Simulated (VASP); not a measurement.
Data:

```
BN
1.0
    1.27500    -2.20837     0.00000
    1.27500     2.20837     0.00000
    0.00000     0.00000     4.22000
B N
2 2
Cartesian
  1.27500  -0.73612   2.11000
  1.27500   0.73612   0.00000
  1.27500  -0.73612   3.69250
  1.27500   0.73612   1.58250
```

The numbers are results of G0W0 on PBE orbitals, VASP's PBE PAW potentials (set 64) (plane waves; VASP), not measurements. Run with PREC = Normal, 500 eV cut-off, 4×4×2 Γ-centred mesh, Gaussian smearing of 0.010 eV, potentials B_GW N_GW_new.

The mesh is coarse and the basis finite, so the quasiparticle values are not converged.

NBANDS = 128, ENCUTGW = 150 eV, NOMEGA = 64. The PBE levels (eV) that the step starts from are:

| state | KS energy | filling |
|---|---|---|
| k1 (0.00, 0.00, 0.00), band 5 | 6.68 | 2 |
| k1 (0.00, 0.00, 0.00), band 6 | 8.55 | 2 |
| k1 (0.00, 0.00, 0.00), band 7 | 8.79 | 2 |
| k1 (0.00, 0.00, 0.00), band 8 | 8.79 | 2 |
| k1 (0.00, 0.00, 0.00), band 9 | 17.14 | 0 |
| k1 (0.00, 0.00, 0.00), band 10 | 17.14 | 0 |
| k1 (0.00, 0.00, 0.00), band 11 | 17.32 | 0 |
| k1 (0.00, 0.00, 0.00), band 12 | 18.26 | 0 |
| k3 (0.50, 0.00, 0.00), band 5 | 1.92 | 2 |
| k3 (0.50, 0.00, 0.00), band 6 | 3.83 | 2 |
| k3 (0.50, 0.00, 0.00), band 7 | 4.42 | 2 |
| k3 (0.50, 0.00, 0.00), band 8 | 6.68 | 2 |
| k3 (0.50, 0.00, 0.00), band 9 | 15.48 | 0 |
| k3 (0.50, 0.00, 0.00), band 10 | 16.75 | 0 |
| k3 (0.50, 0.00, 0.00), band 11 | 19.40 | 0 |
| k3 (0.50, 0.00, 0.00), band 12 | 20.23 | 0 |
| k8 (0.25, 0.25, 0.50), band 5 | 2.58 | 2 |
| k8 (0.25, 0.25, 0.50), band 6 | 2.58 | 2 |
| k8 (0.25, 0.25, 0.50), band 7 | 5.54 | 2 |
| k8 (0.25, 0.25, 0.50), band 8 | 5.54 | 2 |
| k8 (0.25, 0.25, 0.50), band 9 | 17.46 | 0 |
| k8 (0.25, 0.25, 0.50), band 10 | 17.46 | 0 |
| k8 (0.25, 0.25, 0.50), band 11 | 20.01 | 0 |
| k8 (0.25, 0.25, 0.50), band 12 | 20.01 | 0 |

Q: Give the quasiparticle energies and renormalisation factors Z.

A: 
| state | QP energy (eV) | Z |
|---|---|---|
| k1 (0.00, 0.00, 0.00), band 5 | 5.62 | 0.82 |
| k1 (0.00, 0.00, 0.00), band 6 | 7.70 | 0.82 |
| k1 (0.00, 0.00, 0.00), band 7 | 7.94 | 0.82 |
| k1 (0.00, 0.00, 0.00), band 8 | 7.94 | 0.82 |
| k1 (0.00, 0.00, 0.00), band 9 | 18.37 | 0.83 |
| k1 (0.00, 0.00, 0.00), band 10 | 18.37 | 0.83 |
| k1 (0.00, 0.00, 0.00), band 11 | 18.57 | 0.83 |
| k1 (0.00, 0.00, 0.00), band 12 | 19.30 | 0.82 |
| k3 (0.50, 0.00, 0.00), band 5 | 0.44 | 0.79 |
| k3 (0.50, 0.00, 0.00), band 6 | 2.54 | 0.81 |
| k3 (0.50, 0.00, 0.00), band 7 | 3.20 | 0.81 |
| k3 (0.50, 0.00, 0.00), band 8 | 5.62 | 0.82 |
| k3 (0.50, 0.00, 0.00), band 9 | 16.23 | 0.84 |
| k3 (0.50, 0.00, 0.00), band 10 | 17.71 | 0.83 |
| k3 (0.50, 0.00, 0.00), band 11 | 20.68 | 0.82 |
| k3 (0.50, 0.00, 0.00), band 12 | 21.32 | 0.82 |
| k8 (0.25, 0.25, 0.50), band 5 | 1.19 | 0.80 |
| k8 (0.25, 0.25, 0.50), band 6 | 1.19 | 0.80 |
| k8 (0.25, 0.25, 0.50), band 7 | 4.39 | 0.81 |
| k8 (0.25, 0.25, 0.50), band 8 | 4.39 | 0.81 |
| k8 (0.25, 0.25, 0.50), band 9 | 18.45 | 0.83 |
| k8 (0.25, 0.25, 0.50), band 10 | 18.45 | 0.83 |
| k8 (0.25, 0.25, 0.50), band 11 | 21.18 | 0.82 |
| k8 (0.25, 0.25, 0.50), band 12 | 21.18 | 0.82 |
On the mesh the gap opens from 6.30 to 7.91 eV. It runs from Γ to (0.25, 0.25, 0.00), a point that the tables leave out. The mesh misses K, where wurtzite BN has its conduction band minimum, so both gaps are larger than those of the full bands.

The compound is BN in the wurtzite structure, a metastable high-pressure form. The cell was not relaxed at this level. The k-mesh is coarse (spacing up to 0.74 per Å, 2π included), so the numbers may not be converged in it.
